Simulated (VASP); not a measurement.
# Driving VASP from ASE on Si2Ni, part 3 of 4

Do ASE scripts that read Si2Ni from different structure formats give one answer, and do several routes find one equilibrium volume? All runs use PBEsol. Left out of this account: 1 further run (fields: a reference on another mesh). The start is a cell from a database of measured crystal structures.

VASP 6.6.1, plane waves and PAW; the level of theory is named at each step.

So far. Step 2 (A single point (PBEsol, through ASE)): The pressure is -1.06 GPa and the largest force 0.000 eV/Å, so the cell is not at a minimum at these settings. Step 3 (Self-consistent run (PBEsol, through ASE)): The energy lies -6.40 meV an atom from the first script, since this cell and mesh sample the zone at other points.

## Step 4: Relaxing cell and atoms (PBEsol, through ASE)

This step: PBEsol, spin-polarised from a ferromagnetic start (one magnetic atom a cell); plane waves and PAW (Si, Ni) (VASP 6.6.1).

System of this step: Si2Ni. Symmetry: Fm-3m, No. 225, cubic system. Conventional cell: a = 5.406 Å, b = 5.406 Å, c = 5.406 Å, α = 90.00°, β = 90.00°, γ = 90.00°. Nearest to Si lie 4 Ni at 2.34 Å. Nearest to Ni lie 8 Si at 2.34 Å. Farther neighbours are not listed.

Properties are meant for the cell that this level of theory prefers, so cell and atoms are relaxed first (ISIF = 3) until forces and stress are small; EDIFFG sets the threshold.

The input, run.py:

```python
import numpy as np
from ase.calculators.vasp import Vasp
from ase.io import read

atoms = read('Si2Ni.cif')

calc = Vasp(
    xc='pbesol',
    pp='PBE',
    prec='Accurate',
    encut=400,
    ediff=1e-06,
    nelm=100,
    ismear=-1,
    sigma=0.05,
    lreal=False,
    algo='Normal',
    nbands=17,
    ispin=2,
    lasph=True,
    lmaxmix=4,
    lorbit=11,
    lwave=False,
    lcharg=False,
    kpar=4,
    ibrion=2,
    nsw=60,
    isif=3,
    ediffg=-0.01,
    pp_version='64',
    setups={'Si': '', 'Ni': ''},
    kpts=(10, 10, 10),
    gamma=True,
    txt='vasp.out',
    magmom=[0.0, 0.0, 1.0],
)
atoms.calc = calc

print("energy (eV):", round(atoms.get_potential_energy(), 6))
print("Fermi level (eV):", round(calc.get_fermi_level(), 4))
print("forces (eV/A):")
print(np.round(atoms.get_forces(), 4))
print("stress (GPa, Voigt, tension positive):", np.round(atoms.get_stress() * 160.21766, 3))
print("magnetic moment (muB):", round(atoms.get_magnetic_moment(), 3))
print("cell (A, degrees):", np.round(atoms.cell.cellpar(), 4))
print("volume (A^3):", round(atoms.get_volume(), 4))
print("positions:")
print(np.round(atoms.get_scaled_positions(), 5))
```

The input, Si2Ni.cif:

```cif
data_Si2Ni
_cell_length_a 3.82261926
_cell_length_b 3.82261926
_cell_length_c 3.82261926
_cell_angle_alpha 60.00000000
_cell_angle_beta 60.00000000
_cell_angle_gamma 60.00000000
_space_group_name_H-M_alt 'P1'
_space_group_name_Hall 'P 1'
_space_group_IT_number 1
loop_
_space_group_symop_operation_xyz
'x,y,z'
loop_
_atom_site_label
_atom_site_type_symbol
_atom_site_symmetry_multiplicity
_atom_site_Wyckoff_symbol
_atom_site_fract_x
_atom_site_fract_y
_atom_site_fract_z
_atom_site_occupancy
Si1 Si 1 a 0.2500000000 0.2500000000 0.2500000000 1
Si2 Si 1 a 0.7500000000 0.7500000000 0.7500000000 1
Ni1 Ni 1 a 0.0000000000 0.0000000000 0.0000000000 1
```

PAW data sets: Si and Ni (PBE family, release 64).

Run with:

```console
> export ASE_VASP_COMMAND="mpirun -np 4 vasp_std"
> python run.py
```

The log of the run:

```text
energy (eV): -18.984154
Fermi level (eV): 10.5064
forces (eV/A):
[[-0. -0.  0.]
 [ 0.  0. -0.]
 [ 0. -0.  0.]]
stress (GPa, Voigt, tension positive): [-0.096 -0.096 -0.096  0.     0.     0.   ]
magnetic moment (muB): -0.0
cell (A, degrees): [ 3.8106  3.8106  3.8106 60.     60.     60.    ]
volume (A^3): 39.1248
positions:
[[0.25 0.25 0.25]
 [0.75 0.75 0.75]
 [0.   0.   0.  ]]
```

Run time: 16 s. Hardware: 4 MPI ranks of Intel Xeon 6975P-C (Granite Rapids), shared host; peak memory 0.72 GiB; 61 s of CPU time.

The INCAR that ASE wrote:

```
ENCUT = 400.000000
SIGMA = 0.050000
EDIFF = 1.00e-06
EDIFFG = -1.00e-02
ALGO = Normal
GGA = PS
PREC = Accurate
IBRION = 2
ISIF = 3
ISMEAR = -1
ISPIN = 2
KPAR = 4
LMAXMIX = 4
LORBIT = 11
NBANDS = 17
NELM = 100
NSW = 60
MAGMOM = 2*0.0000 1*1.0000
LASPH = .TRUE.
LCHARG = .FALSE.
LWAVE = .FALSE.
LREAL = .FALSE.
```

ASE turned this into the KPOINTS:

```
KPOINTS created by Atomic Simulation Environment
0
Gamma
10 10 10
0 0 0
```

VASP's own log, vasp.out:

```text
[banner, memory and clock lines left out]
running    4 mpi-ranks, on    1 nodes
 distrk:  each k-point on    1 cores,    4 groups
 distr:  one band on    1 cores,    1 groups

 POSCAR found type information on POSCAR SiNi
 POSCAR found :  2 types and       3 ions
 [... a notice as in an earlier step ...]

 LDA part: xc-table for (Slater+PW92), standard interpolation
 POSCAR, INCAR and KPOINTS ok, starting setup
 FFT: planning ... GRIDC
 FFT: planning ... GRID_SOFT
 FFT: planning ... GRID
 WAVECAR not read
 entering main loop
       N       E                     dE             d eps       ncg     rms          rms(c)
DAV:   1     0.552937411571E+02    0.55294E+02   -0.62151E+03  3268   0.842E+02
DAV:   2    -0.180299800290E+02   -0.73324E+02   -0.66352E+02  3447   0.183E+02
DAV:   3    -0.210791837666E+02   -0.30492E+01   -0.29943E+01  4014   0.421E+01
DAV:   4    -0.211260124016E+02   -0.46829E-01   -0.46762E-01  3847   0.495E+00
DAV:   5    -0.211270391017E+02   -0.10267E-02   -0.10266E-02  3907   0.778E-01    0.179E+01
DAV:   6    -0.263376064466E+02   -0.52106E+01   -0.41127E+01  3334   0.146E+02    0.258E+01
DAV:   7    -0.191515984939E+02    0.71860E+01   -0.12557E+01  4034   0.896E+01    0.389E+00
DAV:   8    -0.190358614054E+02    0.11574E+00   -0.15877E+00  4278   0.194E+01    0.265E+00
DAV:   9    -0.189890393193E+02    0.46822E-01   -0.24442E-01  3869   0.828E+00    0.639E-01
DAV:  10    -0.189868608740E+02    0.21784E-02   -0.82707E-03  4585   0.154E+00    0.341E-01
DAV:  11    -0.189866081424E+02    0.25273E-03   -0.10846E-03  4562   0.488E-01    0.150E-01
DAV:  12    -0.189865853393E+02    0.22803E-04   -0.10787E-04  4246   0.124E-01    0.473E-02
DAV:  13    -0.189865858252E+02   -0.48598E-06   -0.75741E-06  3808   0.377E-02
   1 F= -.18986586E+02 E0= -.18982585E+02  d E =-.189866E+02  mag=    -0.0001
 curvature:   0.00 expect dE= 0.000E+00 dE for cont linesearch  0.000E+00
 trial: gam= 0.00000 g(F)=  0.725E-48 g(S)=  0.327E-02 ort = 0.000E+00 (trialstep = 0.100E+01)
 search vector abs. value=  0.327E-02
 bond charge predicted
       N       E                     dE             d eps       ncg     rms          rms(c)
DAV:   1    -0.190339837149E+02   -0.47398E-01   -0.32080E-01  3297   0.108E+01    0.208E+00
DAV:   2    -0.191365763892E+02   -0.10259E+00   -0.72320E-01  3532   0.207E+01    0.331E+00
DAV:   3    -0.189887197486E+02    0.14786E+00   -0.31080E-01  3547   0.145E+01    0.272E-01
DAV:   4    -0.189881710074E+02    0.54874E-03   -0.80208E-03  3337   0.474E-01    0.175E-01
DAV:   5    -0.189878450104E+02    0.32600E-03   -0.51935E-04  4236   0.524E-01    0.352E-02
DAV:   6    -0.189878494048E+02   -0.43944E-05   -0.53706E-05  4195   0.620E-02    0.155E-02
DAV:   7    -0.189878508407E+02   -0.14359E-05   -0.33270E-06  3235   0.149E-02    0.482E-03
DAV:   8    -0.189878506349E+02    0.20585E-06   -0.21299E-07  1691   0.581E-03
   2 F= -.18987851E+02 E0= -.18983875E+02  d E =-.126481E-02  mag=     0.0000
 trial-energy change:   -0.001265  1 .order   -0.000629   -0.003273    0.002014
 step:   0.7531(harm=  0.6190)  dis= 0.00000  next Energy=   -18.988090 (dE=-0.150E-02)
 bond charge predicted
       N       E                     dE             d eps       ncg     rms          rms(c)
DAV:   1    -0.189909229446E+02   -0.30721E-02   -0.19595E-02  3293   0.269E+00    0.506E-01
DAV:   2    -0.189969019952E+02   -0.59791E-02   -0.41399E-02  3621   0.506E+00    0.812E-01
DAV:   3    -0.189882125453E+02    0.86894E-02   -0.19760E-02  3523   0.346E+00    0.870E-02
DAV:   4    -0.189881279122E+02    0.84633E-04   -0.34487E-04  3547   0.188E-01    0.158E-02
DAV:   5    -0.189881271707E+02    0.74147E-06   -0.14311E-05  4762   0.439E-02    0.808E-03
DAV:   6    -0.189881271334E+02    0.37302E-07   -0.46715E-07  1788   0.991E-03
   3 F= -.18988127E+02 E0= -.18984154E+02  d E =-.154131E-02  mag=     0.0000
 curvature:  -0.27 expect dE=-0.725E-05 dE for cont linesearch -0.725E-05
 trial: gam= 0.00000 g(F)=  0.145E-47 g(S)=  0.267E-04 ort =-0.296E-03 (trialstep = 0.951E+00)
 search vector abs. value=  0.267E-04
 reached required accuracy - stopping structural energy minimisation
```

OUTCAR, selected parts (step 4):

```text
  LATTYP: Found a face centered cubic cell.
 ALAT       =     5.4060000013

The static configuration has the point symmetry O_h .

 Found     47 irreducible k-points:

   NELECT =      18.0000    total number of electrons

 E-fermi :  10.5064

 spin component 1
 k-point     1 :       0.0000    0.0000    0.0000
  band No.  band energies     occupation
    ...
      3       5.2203      1.00000
      4       5.2203      1.00000
      5       6.9240      1.00000
      6       6.9240      1.00000
      7      10.3092      0.98096
      8      12.2256      0.00000
      9      12.2256      0.00000
     10      12.2256      0.00000
     11      12.7402      0.00000
     12      12.7402      0.00000
    ...

 k-point     2 :       0.1000   -0.0000   -0.0000
  band No.  band energies     occupation
    ...
      3       5.2674      1.00000
      4       5.2674      1.00000
      5       6.8964      1.00000
      6       6.8964      1.00000
      7       9.9519      0.99998
      8      11.1743      0.00000
      9      11.5591      0.00000
     10      11.5591      0.00000
     11      13.3985      0.00000
     12      13.3985      0.00000
    ...

 k-point     3 :       0.2000   -0.0000   -0.0000
  band No.  band energies     occupation
    ...
      3       5.3902      1.00000
      4       5.3902      1.00000
      5       6.8485      1.00000
      6       6.8485      1.00000
      7       8.5891      1.00000
      8      10.7526      0.00721
      9      10.7526      0.00721
     10      11.4099      0.00000
     11      13.2715      0.00000
     12      13.2715      0.00000
    ...

 k-point     4 :       0.3000    0.0000    0.0000
  band No.  band energies     occupation
    ...
      5       6.8663      1.00000
      6       6.8663      1.00000
      7       7.5020      1.00000
      8       9.9746      0.99998
      9       9.9746      0.99998
     10      11.8663      0.00000
     11      12.7308      0.00000
     12      12.7308      0.00000
     13      13.6878      0.00000
     14      16.7113      0.00000
    ...

  Total        0.0235471      0.0235471      0.0235471     -0.0000000     -0.0000000     -0.0000000
  in kB        0.9642663      0.9642663      0.9642663     -0.0000000     -0.0000000     -0.0000000
  external PRESSURE =       0.9642663 kB  Pullay stress =       0.0000000 kB

  energy-cutoff  :      400.00
  volume of cell :       39.12
      direct lattice vectors                 reciprocal lattice vectors
     3.810561317  0.000000000  0.000000000     0.262428529 -0.151513182 -0.107135998
     1.905280659  3.300042903  0.000000000    -0.000000000  0.303026363 -0.107135998
     1.905280659  1.100014301  3.111310287     0.000000000 -0.000000000  0.321407995

 POSITION                                       TOTAL-FORCE (eV/Angst)
 -----------------------------------------------------------------------------------
      1.90528      1.10001      0.77783        -0.000000     -0.000000      0.000000
      5.71584      3.30004      2.33348         0.000000      0.000000     -0.000000
      0.00000      0.00000      0.00000         0.000000     -0.000000      0.000000
 -----------------------------------------------------------------------------------
    total drift:                                0.000000     -0.000000     -0.000000

  FREE ENERGIE OF THE ION-ELECTRON SYSTEM (eV)
  ---------------------------------------------------
  free  energy   TOTEN  =       -18.9881271334 eV

  energy  without entropy=      -18.9801802095  energy(sigma->0) =      -18.98415367

 reached required accuracy - stopping structural energy minimisation

 total charge
# of ion       s       p       d       tot
------------------------------------------
    1        0.739   0.849   0.000   1.588
    2        0.739   0.849   0.000   1.588
    3        0.570   0.821   8.458   9.850
--------------------------------------------------
tot          2.049   2.519   8.458  13.026

 magnetization (x)
# of ion       s       p       d       tot
------------------------------------------
    1       -0.000  -0.000   0.000  -0.000
    2       -0.000  -0.000   0.000  -0.000
    3       -0.000   0.000   0.000  -0.000
--------------------------------------------------
tot         -0.000  -0.000   0.000  -0.000

[... 4 parts as in an earlier step ...]

[... 6 further parts left out ...]
```

The run keeps the 48 symmetry operations of its start, so it cannot find a distortion of lower symmetry.

The steps of the relaxation:

```tsv
step	energy less that of the first step (eV)	largest force (eV/Å)	pressure (GPa)	volume (Å³)
1	0.0000	0.0000	-1.06	39.50
2	-0.0013	0.0000	0.66	39.00
3	-0.0015	0.0000	0.10	39.12
```

```tsv
conventional cell, symmetrised	before	after	change
a (Å)	5.406	5.389	-0.3 %
b (Å)	5.406	5.389	-0.3 %
c (Å)	5.406	5.389	-0.3 %
volume (Å³/atom)	13.17	13.04	-0.9 %
```

The relaxed structure:

```cif
data_structure
_symmetry_space_group_name_H-M 'P 1'
_symmetry_Int_Tables_number 1
_cell_length_a 3.8106
_cell_length_b 3.8106
_cell_length_c 3.8106
_cell_angle_alpha 60.000
_cell_angle_beta 60.000
_cell_angle_gamma 60.000
_cell_volume 39.12
loop_
_atom_site_label
_atom_site_type_symbol
_atom_site_fract_x
_atom_site_fract_y
_atom_site_fract_z
_atom_site_occupancy
Si1 Si 0.25000 0.25000 0.25000 1
Si2 Si 0.75000 0.75000 0.75000 1
Ni3 Ni 0.00000 0.00000 0.00000 1
```

Numbers from this step:

* electrons: 18
* bands: 17
* irreducible k-points: 47
* free energy (TOTEN): -18.99 eV
* energy at zero smearing: -18.98 eV
* Fermi energy: 10.51 eV
* pressure: 0.09643 GPa
* SCF cycles over all ionic steps: 27

The spin moment in the PAW sphere vanishes on all atoms.

It ends with forces that vanish by symmetry and a pressure of 0.10 GPa.

## Step 5: Energy against volume, from ASE (PBEsol)

An ASE loop scales the volume and fits the energies, which gives the bulk modulus from energies alone.

The input, run.py:

```python
import numpy as np
from ase.calculators.vasp import Vasp
from ase.io import read
from ase.eos import EquationOfState
from ase.units import GPa

atoms = read('structure.vasp')

calc = Vasp(
    xc='pbesol',
    pp='PBE',
    prec='Accurate',
    encut=400,
    ediff=1e-06,
    nelm=100,
    ismear=-1,
    sigma=0.05,
    lreal=False,
    algo='Normal',
    nbands=17,
    ispin=2,
    lasph=True,
    lmaxmix=4,
    lorbit=11,
    lwave=False,
    lcharg=False,
    kpar=4,
    isif=2,
    pp_version='64',
    setups={'Si': '', 'Ni': ''},
    kpts=(10, 10, 10),
    gamma=True,
    txt='vasp.out',
    magmom=[0.0, 0.0, 1.0],
)
atoms.calc = calc

cell, volumes, energies = atoms.get_cell(), [], []
for x in [0.94, 0.96, 0.98, 1.0, 1.02, 1.04, 1.06]:
    atoms.set_cell(cell * x ** (1 / 3), scale_atoms=True)
    volumes.append(atoms.get_volume())
    energies.append(atoms.get_potential_energy())
    print(f"{x:.2f}  V = {volumes[-1]:.4f} A^3  E = {energies[-1]:.6f} eV")
v0, e0, b0 = EquationOfState(volumes, energies, eos="birchmurnaghan").fit()
print(f"V0 = {v0:.4f} A^3  E0 = {e0:.6f} eV  B0 = {b0 / GPa:.2f} GPa")
```

The input, structure.vasp:

```
Si2Ni
1.0
    0.0000000000      2.7030000000      2.7030000000
    2.7030000000      0.0000000000      2.7030000000
    2.7030000000      2.7030000000      0.0000000000
Si Ni
2 1
Direct
    0.2500000000      0.2500000000      0.2500000000
    0.7500000000      0.7500000000      0.7500000000
    0.0000000000      0.0000000000      0.0000000000
```

The log of the run:

```text
0.94  V = 37.1275 A^3  E = -18.922089 eV
0.96  V = 37.9175 A^3  E = -18.961024 eV
0.98  V = 38.7074 A^3  E = -18.980583 eV
1.00  V = 39.4974 A^3  E = -18.982585 eV
1.02  V = 40.2873 A^3  E = -18.968960 eV
1.04  V = 41.0773 A^3  E = -18.941539 eV
1.06  V = 41.8672 A^3  E = -18.902115 eV
V0 = 39.1933 A^3  E0 = -18.983690 eV  B0 = 163.15 GPa
```

Run time: 53 s. Hardware: 4 MPI ranks; peak memory 0.7 GiB; 3.3 min of CPU time.

The INCAR that ASE wrote:

```
ENCUT = 400.000000
SIGMA = 0.050000
EDIFF = 1.00e-06
ALGO = Normal
GGA = PS
PREC = Accurate
ISIF = 2
ISMEAR = -1
ISPIN = 2
KPAR = 4
LMAXMIX = 4
LORBIT = 11
NBANDS = 17
NELM = 100
MAGMOM = 2*0.0000 1*1.0000
LASPH = .TRUE.
LCHARG = .FALSE.
LWAVE = .FALSE.
LREAL = .FALSE.
```

ASE turned this into the KPOINTS:

```
KPOINTS created by Atomic Simulation Environment
0
Gamma
10 10 10
0 0 0
```

VASP's own log, vasp.out (the last of its runs):

```text
[banner, memory and clock lines left out]
running    4 mpi-ranks, on    1 nodes
 distrk:  each k-point on    1 cores,    4 groups
 distr:  one band on    1 cores,    1 groups

 POSCAR found type information on POSCAR SiNi
 POSCAR found :  2 types and       3 ions
 [... a notice as in an earlier step ...]

 LDA part: xc-table for (Slater+PW92), standard interpolation
 POSCAR, INCAR and KPOINTS ok, starting setup
 FFT: planning ... GRIDC
 FFT: planning ... GRID_SOFT
 FFT: planning ... GRID
 WAVECAR not read
 WARNING: random wavefunctions but no delay for mixing, default for NELMDL
 entering main loop
       N       E                     dE             d eps       ncg     rms          rms(c)
DAV:   1     0.542651344627E+02    0.54265E+02   -0.61827E+03  3268   0.838E+02
DAV:   2    -0.178756301287E+02   -0.72141E+02   -0.64853E+02  3453   0.179E+02
DAV:   3    -0.209274761489E+02   -0.30518E+01   -0.29932E+01  4208   0.418E+01
DAV:   4    -0.209753686101E+02   -0.47892E-01   -0.47813E-01  3715   0.492E+00
DAV:   5    -0.209764667351E+02   -0.10981E-02   -0.10980E-02  4073   0.805E-01    0.173E+01
DAV:   6    -0.267988060213E+02   -0.58223E+01   -0.42431E+01  3322   0.146E+02    0.269E+01
DAV:   7    -0.191265622505E+02    0.76722E+01   -0.12917E+01  4041   0.889E+01    0.424E+00
DAV:   8    -0.189498978345E+02    0.17666E+00   -0.17493E+00  4203   0.210E+01    0.257E+00
DAV:   9    -0.189109646073E+02    0.38933E-01   -0.28181E-01  3884   0.830E+00    0.750E-01
DAV:  10    -0.189069715267E+02    0.39931E-02   -0.11025E-02  4330   0.200E+00    0.346E-01
DAV:  11    -0.189067085995E+02    0.26293E-03   -0.14772E-03  4725   0.475E-01    0.170E-01
DAV:  12    -0.189066809469E+02    0.27653E-04   -0.10819E-04  4191   0.130E-01    0.552E-02
DAV:  13    -0.189066762656E+02    0.46813E-05   -0.15357E-05  3971   0.695E-02    0.202E-02
DAV:  14    -0.189066749269E+02    0.13387E-05   -0.56359E-06  3747   0.469E-02    0.775E-03
DAV:  15    -0.189066747959E+02    0.13102E-06   -0.10457E-06  2452   0.129E-02
   1 F= -.18906675E+02 E0= -.18902115E+02  d E =-.911911E-02  mag=     0.0000
```

OUTCAR, selected parts (step 5):

```text
   ENCUT  =  400.0 eV  29.40 Ry    5.42 a.u.   6.36  6.36  6.36*2*pi/ulx,y,z

   NELECT =      18.0000    total number of electrons

 E-fermi :   9.4293

 spin component 1
 k-point     1 :       0.0000    0.0000    0.0000
  band No.  band energies     occupation
    ...
      3       4.6719      1.00000
      4       4.6719      1.00000
      5       6.3030      1.00000
      6       6.3030      1.00000
      7       8.8139      1.00000
      8      11.1542      0.00000
      9      11.1542      0.00000
     10      11.1542      0.00000
     11      11.8671      0.00000
     12      11.8671      0.00000
    ...

 k-point     2 :       0.1000    0.0000    0.0000
  band No.  band energies     occupation
    ...
      3       4.7165      1.00000
      4       4.7165      1.00000
      5       6.2778      1.00000
      6       6.2778      1.00000
      7       8.7284      1.00000
      8      10.0687      0.00000
      9      10.5966      0.00000
     10      10.5966      0.00000
     11      12.3665      0.00000
     12      12.3665      0.00000
    ...

  Total       -2.4490357     -2.4490357     -2.4490357     -0.0000000     -0.0000000     -0.0000000
  in kB      -93.7198738    -93.7198738    -93.7198738     -0.0000000     -0.0000000     -0.0000000
  external PRESSURE =     -93.7198738 kB  Pullay stress =       0.0000000 kB

 POSITION                                       TOTAL-FORCE (eV/Angst)
 -----------------------------------------------------------------------------------
      1.37801      1.37801      1.37801        -0.000000     -0.000000     -0.000000
      4.13402      4.13402      4.13402        -0.000000      0.000000     -0.000000
      0.00000      0.00000      0.00000         0.000000      0.000000      0.000000
 -----------------------------------------------------------------------------------
    total drift:                               -0.000000     -0.000000      0.000000

  FREE ENERGIE OF THE ION-ELECTRON SYSTEM (eV)
  ---------------------------------------------------
  free  energy   TOTEN  =       -18.9066747959 eV

  energy  without entropy=      -18.8975556818  energy(sigma->0) =      -18.90211524

 magnetization (x)
# of ion       s       p       d       tot
------------------------------------------
    1       -0.000  -0.000   0.000  -0.000
    2       -0.000  -0.000   0.000  -0.000
    3       -0.000   0.000  -0.000  -0.000
--------------------------------------------------
tot         -0.000  -0.000  -0.000  -0.000

[... 4 parts as in an earlier step ...]

[... 17 further parts left out ...]
```

The cell holds one magnetic atom, so no antiferromagnetic order fits into it.

Numbers from this step:

* bulk modulus: 163.2 GPa
* equilibrium volume of the fit: 13.06 Å³/atom

The fitted volume lies +0.18 % from the relaxed one.

(Part 3 of 4 ends here.)

[Lines on the potential files, build, host, timing and source positions are cut from VASP's logs without a mark.]

[Logs are printed without paths, hosts, clocks, repeated set-up lines and the standing remarks that a program may print on its own settings, such as how far it seeks lower states.]

[Hosts, paths, dates, database ids (printed as entryN), source tags and the programs' standing remarks are cut or masked in the printed files.]

[A measured line is paired with the nearest computed mode of its activity, which favours agreement.]

[In band tables of VASP the shares of atoms and orbitals are scaled to a sum of 1 inside the atoms' spheres.]
